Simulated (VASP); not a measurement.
# GaN (P6_3mc): a series in biaxial strain in the (0001) plane

Strain engineering needs slopes: what does biaxial strain in the (0001) plane do to the lattice and the band edges of GaN?

Method: LDA; plane waves and PAW (Ga_d, N), in the first sound run; inputs show where later runs differ, in VASP 6.6.1.

### 1. The structure

Symmetry: P6_3mc, No. 186, hexagonal system. The conventional cell has a = 3.189 Å, b = 3.189 Å, c = 5.185 Å, α = 90.00°, β = 90.00°, γ = 120.00°. Nearest to Ga lie 4 N at 1.95 Å. N has 4 Ga at 1.95 Å nearest. Farther neighbours and most contacts between anions are not listed.

Structure file:

```
Ga N
1.0
     3.18900    0.00000    0.00000
    -1.59450    2.76176    0.00000
     0.00000    0.00000    5.18500
Ga N
2 2
Cartesian
  0.0000 1.8412 0.0000
  1.5945 0.9206 2.5925
  0.0000 1.8412 1.9547
  1.5945 0.9206 4.5472
```

### 2. Relax the crystal, LDA

The series starts from the cell that this level prefers, so that zero strain is near zero stress.

This step took 2 runs in a row; the last is shown.

Level: LDA; plane waves and PAW (Ga_d, N).

The input, INCAR:

```
SYSTEM = GaN
PREC = Accurate
ENCUT = 600
EDIFF = 1E-07
NELM = 120
ISMEAR = 0
SIGMA = 0.02
LREAL = .FALSE.
ALGO = Normal
GGA = CA
NBANDS = 24
LASPH = .TRUE.
LORBIT = 11
LWAVE = .FALSE.
LCHARG = .FALSE.
KPAR = 16
IBRION = 2
NSW = 40
ISIF = 3
EDIFFG = -0.005
POTIM = 0.4
```

The input, POSCAR:

```
GaN
1.0
    3.1569863172      0.0000000000      0.0000000000
   -1.5784931586      2.7340303504      0.0000000000
    0.0000000000      0.0000000000      5.1462929250
Ga N
2 2
Direct
    0.3333333333      0.6666666667      0.0002840340
    0.6666666667      0.3333333333      0.5002840340
    0.3333333333      0.6666666667      0.3767159660
    0.6666666667      0.3333333333      0.8767159660
```

The input, KPOINTS:

```
Automatic mesh
0
Gamma
11 11 6
0 0 0
```

Potentials, in the order of the species: Ga_d and N (LDA family, release 64).

Run with:

```sh
$ mpirun -np 16 vasp_std
```

The log of the run:

```text
[banner, memory and clock lines left out]
running   16 mpi-ranks, on    1 nodes
[...]
|                                                                             |
|           W    W    AA    RRRRR   N    N  II  N    N   GGGG   !!!           |
|           W    W   A  A   R    R  NN   N  II  NN   N  G    G  !!!           |
|           W    W  A    A  R    R  N N  N  II  N N  N  G       !!!           |
|           W WW W  AAAAAA  RRRRR   N  N N  II  N  N N  G  GGG   !            |
|           WW  WW  A    A  R   R   N   NN  II  N   NN  G    G                |
|           W    W  A    A  R    R  N    N  II  N    N   GGGG   !!!           |
|                                                                             |
|     For optimal performance we recommend to set                             |
|       NCORE = 2 up to number-of-cores-per-socket                            |
|     NCORE specifies how many cores store one orbital (NPAR=cpu/NCORE).      |
|     This setting can greatly improve the performance of VASP for DFT.       |
[...]
|     Unfortunately you need to use the default for GW and RPA                |
|     calculations (for HF NCORE is supported but not extensively tested      |
|     yet).                                                                   |
|                                                                             |

 LDA part: xc-table for (Slater(with rela. corr.)+CA(PZ))
 , standard interpolation
 POSCAR, INCAR and KPOINTS ok, starting setup
[...]
entering main loop
       N       E                     dE             d eps       ncg     rms          rms(c)
DAV:   1     0.288841831608E+03    0.28884E+03   -0.19784E+04  3304   0.308E+03
DAV:   2     0.410890412014E+01   -0.28473E+03   -0.27190E+03  3328   0.555E+02
DAV:   3    -0.310434465421E+02   -0.35152E+02   -0.34797E+02  3760   0.150E+02
DAV:   4    -0.320413851891E+02   -0.99794E+00   -0.99632E+00  3664   0.283E+01
[...]
DAV:  17    -0.279114099440E+02    0.34773E-05   -0.71417E-06  5096   0.255E-02    0.881E-03
DAV:  18    -0.279114096128E+02    0.33115E-06   -0.15179E-06  4936   0.113E-02    0.277E-03
DAV:  19    -0.279114095734E+02    0.39388E-07   -0.15612E-07  2080   0.356E-03
   1 F= -.27911410E+02 E0= -.27911410E+02  d E =-.279114E+02
[...]
reached required accuracy - stopping structural energy minimisation
```

Wall time 11 s (16 MPI ranks of Intel Xeon 6975P-C (Granite Rapids), shared host); peak memory 3.5 GiB.

Lines that name or quote the potential files are left out of all logs, and their timing lines are given in words.

Parts of OUTCAR (step 2):

```text
  Total        0.0055260      0.0055260      0.0109272      0.0000000      0.0000000     -0.0000000
  in kB        0.1993194      0.1993194      0.3941395      0.0000000      0.0000000     -0.0000000
  external PRESSURE =       0.2642594 kB  Pullay stress =       0.0000000 kB

 POSITION                                       TOTAL-FORCE (eV/Angst)
 -----------------------------------------------------------------------------------
     -0.00000      1.82269      0.00146         0.000000     -0.000000      0.000813
      1.57849      0.91134      2.57461        -0.000000      0.000000      0.000813
     -0.00000      1.82269      1.93869         0.000000      0.000000     -0.000813
      1.57849      0.91134      4.51184        -0.000000      0.000000     -0.000813
 -----------------------------------------------------------------------------------
    total drift:                               -0.000000     -0.000000      0.000639

  FREE ENERGIE OF THE ION-ELECTRON SYSTEM (eV)
  ---------------------------------------------------
  free  energy   TOTEN  =       -27.9114095734 eV

  energy  without entropy=      -27.9114095734  energy(sigma->0) =      -27.91140957

 reached required accuracy - stopping structural energy minimisation

[... 3 further parts left out ...]
[key lines of the parts left out:]
E-fermi :   5.5396
```

Numbers from this step:

* energy(sigma→0) of the program: -27.9114 eV
* stress, compression positive: xx, yy, zz 0.02, 0.02, 0.04 GPa
* volume: 44.419 Å³
* ionic steps: 1

### 3. Strain along the normal, LDA

One member in full: the plane is strained by -2 %, and the strain along the normal is moved by secant steps until the normal stress is under 0.012 GPa or five steps are spent; the atoms relax at each step.

This step took 2 runs, each at a new trial strain with the atoms of the one before; the last is shown.

Level: LDA; plane waves and PAW (Ga_d, N).

INCAR, as its differences from that of step 2:

```diff
@@ -15,7 +15,7 @@
 LCHARG = .FALSE.
-KPAR = 16
-IBRION = 2
-NSW = 40
-ISIF = 3
-EDIFFG = -0.005
-POTIM = 0.4
+KPAR = 4
+IBRION = 1
+NSW = 25
+ISIF = 2
+EDIFFG = -0.004
+POTIM = 0.3
```

The input, POSCAR:

```
GaN
1.0
    3.0938465910      0.0000000000      0.0000000000
   -1.5469232950      2.6793497430      0.0000000000
    0.0000000000      0.0000000000      5.1981161110
Ga N
2 2
Direct
    0.3333333333      0.6666666667      0.0030201240
    0.6666666667      0.3333333333      0.5030201240
    0.3333333333      0.6666666667      0.3739798760
    0.6666666667      0.3333333333      0.8739798760
```

KPOINTS is that of step 2.

Run with:

```sh
$ mpirun -np 4 vasp_std
```

The log of the run:

```text
[banner, memory and clock lines left out]
running    4 mpi-ranks, on    1 nodes
[...]
LDA part: xc-table for (Slater(with rela. corr.)+CA(PZ))
 , standard interpolation
 POSCAR, INCAR and KPOINTS ok, starting setup
[...]
entering main loop
       N       E                     dE             d eps       ncg     rms          rms(c)
DAV:   1     0.283502805630E+03    0.28350E+03   -0.19708E+04  3336   0.310E+03
DAV:   2     0.239979470199E+01   -0.28110E+03   -0.26819E+03  3344   0.544E+02
DAV:   3    -0.311253531932E+02   -0.33525E+02   -0.33149E+02  3656   0.148E+02
DAV:   4    -0.321116730133E+02   -0.98632E+00   -0.98429E+00  3704   0.278E+01
[...]
DAV:  14    -0.278572982968E+02    0.64310E-05   -0.18863E-05  4448   0.413E-02    0.126E-02
DAV:  15    -0.278572978645E+02    0.43232E-06   -0.26849E-06  3768   0.116E-02    0.327E-03
DAV:  16    -0.278572978242E+02    0.40249E-07   -0.19483E-07  2768   0.411E-03
   1 F= -.27857298E+02 E0= -.27857298E+02  d E =-.278573E+02
 BRION: g(F)=  0.968E-07 g(S)=  0.000E+00
 reached required accuracy - stopping structural energy minimisation
```

The job ended after 19 s (4 MPI ranks; peak memory 0.79 GiB; 51 s of CPU time).

Parts of OUTCAR (step 3):

```text
  Total        2.6313026      2.6313026     -0.0019475      0.0000000      0.0000000     -0.0000000
  in kB       97.8379202     97.8379201     -0.0724140      0.0000000      0.0000000     -0.0000000
  external PRESSURE =      65.2011421 kB  Pullay stress =       0.0000000 kB

 POSITION                                       TOTAL-FORCE (eV/Angst)
 -----------------------------------------------------------------------------------
      0.00000      1.78623      0.01570         0.000000     -0.000000      0.000914
      1.54692      0.89312      2.61476         0.000000     -0.000000      0.000914
      0.00000      1.78623      1.94399         0.000000     -0.000000     -0.000914
      1.54692      0.89312      4.54305        -0.000000      0.000000     -0.000914
 -----------------------------------------------------------------------------------
    total drift:                                0.000000      0.000000      0.001070

  FREE ENERGIE OF THE ION-ELECTRON SYSTEM (eV)
  ---------------------------------------------------
  free  energy   TOTEN  =       -27.8572978242 eV

  energy  without entropy=      -27.8572978242  energy(sigma->0) =      -27.85729782

[... 2 parts as in an earlier step ...]

[... 2 further parts left out ...]
[key lines of the parts left out:]
E-fermi :   5.9407
```

Numbers from this step:

- energy(sigma→0) of the program: -27.8573 eV
- stress, compression positive: xx, yy, zz 9.78, 9.78, -0.01 GPa
- ionic steps: 1

(Continued in part 2 of 3.)

[Lines on the potential files, build, host, timing and source positions are cut from VASP's logs without a mark.]

[Logs are printed without paths, hosts, clocks, repeated set-up lines and the standing remarks that a program may print on its own settings, such as how far it seeks lower states.]

[Hosts, paths, dates, database ids (printed as entryN), source tags and the programs' standing remarks are cut or masked in the printed files.]

[In band tables of VASP the shares of atoms and orbitals are scaled to a sum of 1 inside the atoms' spheres.]
